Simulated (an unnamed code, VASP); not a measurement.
# Cross-check of Zr3H2N2O2 between VASP and the unnamed code, part 2 of 2

Aim: how closely do two programs agree when they are given the same cell, functional and k mesh? The structure shown is the start of the unnamed-code relaxation below; VASP solves that cell, so the two are compared at the walk's first step.

VASP 6.6.1 and the unnamed code.

So far: The structure; the unnamed code: relaxation, PBEsol.

**3. VASP: single point, PBEsol, start cell**

Level of this step: PBEsol; plane waves and PAW (H, O, Zr_sv, N) (VASP).

The same cell, functional, mesh and smearing now go to VASP, with its own data sets.

Lines of VASP's logs that name or quote its potential files are left out.

The input, INCAR:

```
SYSTEM = Zr3H2N2O2
PREC = Accurate
ENCUT = 520
EDIFF = 1E-06
NELM = 120
ISMEAR = -1
SIGMA = 0.05
LREAL = .FALSE.
ALGO = Normal
GGA = PS
NBANDS = 39
LASPH = .TRUE.
LORBIT = 11
LWAVE = .FALSE.
LCHARG = .FALSE.
ISIF = 2
GGA_COMPAT = .FALSE.
KPAR = 2
```

The input, POSCAR:

```
Zr3H2N2O2
1.0
    3.3000000000      0.0000000000      0.0000000000
   -1.6500000000      2.8578840000      0.0000000000
    0.0000000000      0.0000000000     24.2600000000
H O Zr N
2 2 3 2
Direct
    0.6666666667      0.3333333333      0.6908491344
    0.6666666667      0.3333333333      0.3091508656
    0.6666666667      0.3333333333      0.6504534213
    0.6666666667      0.3333333333      0.3495465787
    0.3333333333      0.6666666667      0.5989282770
    0.6666666667      0.3333333333      0.5000000000
    0.0000000000      0.0000000000      0.4010717230
    0.0000000000      0.0000000000      0.5494641385
    0.3333333333      0.6666666667      0.4505358615
```

The input, KPOINTS:

```
Automatic mesh
0
Gamma
12 12 1
0 0 0
```

The projector-augmented-wave data sets are H, O, Zr_sv and N (PBE family, release 64).

Launch:

```console
$ mpirun -np 2 vasp_std
```

Numbers of over 12 decimals in the logs are rounded to 6 here.

What it wrote:

```text
[banner, memory and clock lines left out]
running    2 mpi-ranks, on    1 nodes
 distrk:  each k-point on    1 cores,    2 groups
 distr:  one band on    1 cores,    1 groups

 POSCAR found type information on POSCAR H O ZrN
 POSCAR found :  4 types and       9 ions
|                                                                             |
|               ----> ADVICE to this user running VASP <----                  |
|                                                                             |
|     You enforced a specific xc type in the INCAR file but a different       |
|     [... a line on the potential file left out ...]
|     I HOPE YOU KNOW WHAT YOU ARE DOING!                                     |
|                                                                             |

 LDA part: xc-table for (Slater+PW92), standard interpolation
 POSCAR, INCAR and KPOINTS ok, starting setup
 FFT: planning ... GRIDC
 FFT: planning ... GRID_SOFT
 FFT: planning ... GRID
 WAVECAR not read
 entering main loop
       N       E                     dE             d eps       ncg     rms          rms(c)
DAV:   1     0.611467190157E+03    0.61147E+03   -0.31247E+04  1666   0.138E+03
DAV:   2    -0.259722536002E+02   -0.63744E+03   -0.62378E+03  1832   0.403E+02
DAV:   3    -0.842457684923E+02   -0.58274E+02   -0.57589E+02  2085   0.110E+02
DAV:   4    -0.892233532763E+02   -0.49776E+01   -0.49638E+01  2676   0.284E+01
DAV:   5    -0.894299933080E+02   -0.20664E+00   -0.20659E+00  2132   0.442E+00    0.405E+01
DAV:   6    -0.774386024509E+02    0.11991E+02   -0.67298E+01  1973   0.397E+01    0.176E+01
DAV:   7    -0.769877657633E+02    0.45084E+00   -0.88599E+00  2038   0.140E+01    0.901E+00
DAV:   8    -0.769242451066E+02    0.63521E-01   -0.32939E+00  1829   0.100E+01    0.168E+00
DAV:   9    -0.767146961207E+02    0.20955E+00   -0.10077E+00  2061   0.447E+00    0.845E-01
DAV:  10    -0.767110248428E+02    0.36713E-02   -0.78290E-02  2068   0.131E+00    0.599E-01
DAV:  11    -0.767131017290E+02   -0.20769E-02   -0.12419E-02  2142   0.685E-01    0.227E-01
DAV:  12    -0.767108065443E+02    0.22952E-02   -0.84858E-03  1877   0.505E-01    0.785E-02
DAV:  13    -0.767103966793E+02    0.40986E-03   -0.89771E-04  1879   0.185E-01    0.335E-02
DAV:  14    -0.767103498958E+02    0.46784E-04   -0.15670E-04  2014   0.493E-02    0.204E-02
DAV:  15    -0.767103538325E+02   -0.39367E-05   -0.70205E-05  1985   0.292E-02    0.235E-02
DAV:  16    -0.767103653296E+02   -0.11497E-04   -0.15014E-04  1800   0.529E-02    0.922E-03
DAV:  17    -0.767104183684E+02   -0.53039E-04   -0.79914E-05  1697   0.184E-02    0.581E-03
DAV:  18    -0.767104353444E+02   -0.16976E-04   -0.15141E-05  1550   0.125E-02    0.211E-03
DAV:  19    -0.767104384411E+02   -0.30967E-05   -0.98779E-07  1292   0.379E-03    0.126E-03
DAV:  20    -0.767104443732E+02   -0.59321E-05   -0.20021E-06  1271   0.320E-03    0.150E-03
DAV:  21    -0.767104463811E+02   -0.20078E-05   -0.47099E-07  1262   0.205E-03    0.563E-04
DAV:  22    -0.767104507582E+02   -0.43772E-05   -0.20055E-06  1249   0.201E-03    0.474E-04
DAV:  23    -0.767104510159E+02   -0.25770E-06   -0.17495E-07  1188   0.942E-04
   1 F= -.76710451E+02 E0= -.76698197E+02  d E =-.245082E-01
```

Hardware: 2 MPI ranks of Intel Xeon Platinum 8488C (Sapphire Rapids), shared host.

OUTCAR, selected parts (step 3):

```text
ion  position               nearest neighbor table
   1  0.667  0.333  0.691-   3 0.98
   2  0.667  0.333  0.309-   4 0.98
   3  0.667  0.333  0.650-   1 0.98   5 2.28   5 2.28   5 2.28
   4  0.667  0.333  0.350-   2 0.98   7 2.28   7 2.28   7 2.28
   5  0.333  0.667  0.599-   8 2.25   8 2.25   8 2.25   3 2.28   3 2.28   3 2.28   6 3.06   6 3.06
                             6 3.06
   6  0.667  0.333  0.500-   9 2.25   8 2.25   8 2.25   9 2.25   9 2.25   8 2.25   5 3.06   7 3.06
                             7 3.06   5 3.06   5 3.06   7 3.06
   7  0.000  0.000  0.401-   9 2.25   9 2.25   9 2.25   4 2.28   4 2.28   4 2.28   6 3.06   6 3.06
                             6 3.06
   8  0.000  0.000  0.549-   5 2.25   6 2.25   6 2.25   5 2.25   6 2.25   5 2.25
   9  0.333  0.667  0.451-   7 2.25   6 2.25   7 2.25   6 2.25   6 2.25   7 2.25

  LATTYP: Found a hexagonal cell.
 ALAT       =     3.3000000000
 C/A-ratio  =     7.3515151515

 Subroutine GETGRP returns: Found 12 space group operations
 (whereof  6 operations were pure point group operations)

The static configuration has the point symmetry C_3v.
 The point group associated with its full space group is D_3d.

 Found     19 irreducible k-points:

   k-points           NKPTS =     19   k-points in BZ     NKDIM =     19   number of bands    NBANDS=     39

   dimension x,y,z NGX =    28 NGY =   28 NGZ =  180
   dimension x,y,z NGXF=    56 NGYF=   56 NGZF=  360

   ENCUT  =  520.0 eV  38.22 Ry    6.18 a.u.   6.14  6.14 45.11*2*pi/ulx,y,z

   NELECT =      60.0000    total number of electrons

 k-points in reciprocal lattice and weights: Automatic mesh
   0.00000000  0.00000000  0.00000000       0.007
   0.08333333  0.00000000  0.00000000       0.042
   0.16666667  0.00000000  0.00000000       0.042
   0.25000000  0.00000000  0.00000000       0.042
   0.33333333  0.00000000  0.00000000       0.042
   0.41666667  0.00000000  0.00000000       0.042
   0.50000000  0.00000000  0.00000000       0.021
   0.08333333  0.08333333  0.00000000       0.042
   0.16666667  0.08333333  0.00000000       0.083
[...]
0.33333333  0.25000000  0.00000000       0.083
   0.33333333  0.33333333  0.00000000       0.014

 average (electrostatic) potential at core
       1 -39.1957       2 -39.1957       3 -75.6862       4 -75.6862       5 -81.7188
       6 -80.9755       7 -81.7188       8 -67.0310       9 -67.0310

 E-fermi :   2.6556

 k-point     1 :       0.0000    0.0000    0.0000
  band No.  band energies     occupation
    ...
     28      -1.2574      2.00000
     29       1.9565      2.00000
     30       1.9565      2.00000
     31       2.3442      1.99606
     32       2.4024      1.98744
     33       2.8695      0.02737
     34       3.0152      0.00150
     35       3.3770      0.00000
     36       3.3770      0.00000
     37       4.2969      0.00000
    ...

 k-point     2 :       0.0833    0.0000    0.0000
  band No.  band energies     occupation
    ...
     28      -1.3689      2.00000
     29       1.7093      2.00000
     30       2.1440      1.99993
     31       2.4815      1.94033
     32       2.4917      1.92734
     33       2.7660      0.19791
     34       3.2009      0.00004
     35       3.3052      0.00000
     36       3.5094      0.00000
     37       4.7581      0.00000
    ...

 k-point     3 :       0.1667    0.0000    0.0000
  band No.  band energies     occupation
    ...
     27      -1.5835      2.00000
     28      -1.5369      2.00000
     29       1.1315      2.00000
     30       2.5108      1.89517
     31       2.6284      1.26531
     32       2.7872      0.13421
     33       2.9662      0.00400
     34       3.1983      0.00004
     35       3.7044      0.00000
     36       3.8742      0.00000
    ...

  Total       -1.6744638     -1.6744640      5.9933437     -0.0000000      0.0000000      0.0000000
  in kB      -11.7256523    -11.7256536     41.9691748     -0.0000000      0.0000000      0.0000000
  external PRESSURE =       6.1726230 kB  Pullay stress =       0.0000000 kB

  energy-cutoff  :      520.00
  volume of cell :      228.80
      direct lattice vectors                 reciprocal lattice vectors
     3.300000000  0.000000000  0.000000000     0.303030303  0.174954617  0.000000000
    -1.650000000  2.857884000  0.000000000     0.000000000  0.349909234  0.000000000
     0.000000000  0.000000000 24.260000000     0.000000000  0.000000000  0.041220115

 POSITION                                       TOTAL-FORCE (eV/Angst)
 -----------------------------------------------------------------------------------
      1.65000      0.95263     16.76000         0.000000      0.000000      0.183183
      1.65000      0.95263      7.50000         0.000000      0.000000     -0.183183
      1.65000      0.95263     15.78000         0.000000      0.000000      0.407160
      1.65000      0.95263      8.48000        -0.000000     -0.000000     -0.407160
     -0.00000      1.90526     14.53000         0.000000      0.000000     -0.317811
      1.65000      0.95263     12.13000         0.000000      0.000000      0.000000
      0.00000      0.00000      9.73000        -0.000000     -0.000000      0.317811
      0.00000      0.00000     13.33000        -0.000000      0.000000      1.243688
     -0.00000      1.90526     10.93000        -0.000000      0.000000     -1.243688
 -----------------------------------------------------------------------------------
    total drift:                                0.000000     -0.000000      0.000009

  FREE ENERGIE OF THE ION-ELECTRON SYSTEM (eV)
  ---------------------------------------------------
  free  energy   TOTEN  =       -76.7104510159 eV

  energy  without entropy=      -76.6859428335  energy(sigma->0) =      -76.69819692

 total charge
# of ion       s       p       d       tot
------------------------------------------
    1        0.600   0.119   0.000   0.718
    2        0.600   0.119   0.000   0.718
    3        1.549   3.569   0.000   5.117
    4        1.549   3.569   0.000   5.117
    5        2.157   6.013   1.699   9.869
    6        2.171   6.040   1.786   9.997
    7        2.157   6.013   1.699   9.869
    8        1.239   2.485   0.000   3.723
    9        1.239   2.485   0.000   3.723
--------------------------------------------------
tot         13.259  30.411   5.184  48.854

[... 3 further parts left out ...]
```

**4. Differences**

Known differences besides the potentials themselves: the cutoff is 420 eV in the unnamed code and 520 eV in VASP; the unnamed code makes its cores anew for this functional, VASP keeps those of its PBE data sets. Total energies have different zeros and are not compared.

Forces (eV/Å; atoms numbered as in POSCAR):

```
atom       unnamed x, y, z          VASP x, y, z
  H1   0.000, 0.000, 0.063   0.000, 0.000, 0.183
  H2  0.000, 0.000, -0.063  0.000, 0.000, -0.183
  O3   0.000, 0.000, 0.507   0.000, 0.000, 0.407
  O4  0.000, 0.000, -0.507  0.000, 0.000, -0.407
 Zr5  0.000, 0.000, -0.334  0.000, 0.000, -0.318
 Zr6   0.000, 0.000, 0.000   0.000, 0.000, 0.000
 Zr7   0.000, 0.000, 0.334   0.000, 0.000, 0.318
  N8   0.000, 0.000, 1.244   0.000, 0.000, 1.244
  N9  0.000, 0.000, -1.244  0.000, 0.000, -1.244
```

The forces differ by 43 meV/Å r.m.s., which is 11.6 % of the r.m.s. force of 0.370 eV/Å (both taken over all components). Where the cell holds vacuum, a pressure given here is an average over it and none of the material.

**5. What came out**

| Item | Value |
| --- | --- |
| r.m.s. force difference (single point, PBEsol, start cell) | 12 % of the r.m.s. force |

In words: The r.m.s. force difference is 12 % of the r.m.s. force (single point, PBEsol, start cell), beyond the 3 % picked in this series as the mark of a large difference. What causes the difference of the single point, PBEsol, start cell pair stays open here. Such differences can come from data sets, numerical settings and the points named under the comparisons, not from the functional's error against experiment.

[Lines on the potential files, build, host, timing and source positions are cut from VASP's logs without a mark.]

[Logs are printed without paths, hosts, clocks, repeated set-up lines and the standing remarks that a program may print on its own settings, such as how far it seeks lower states.]

[Hosts, paths, dates, database ids (printed as entryN), source tags and the programs' standing remarks are cut or masked in the printed files.]

[VASP runs that did not converge can be left out without a line of their own.]
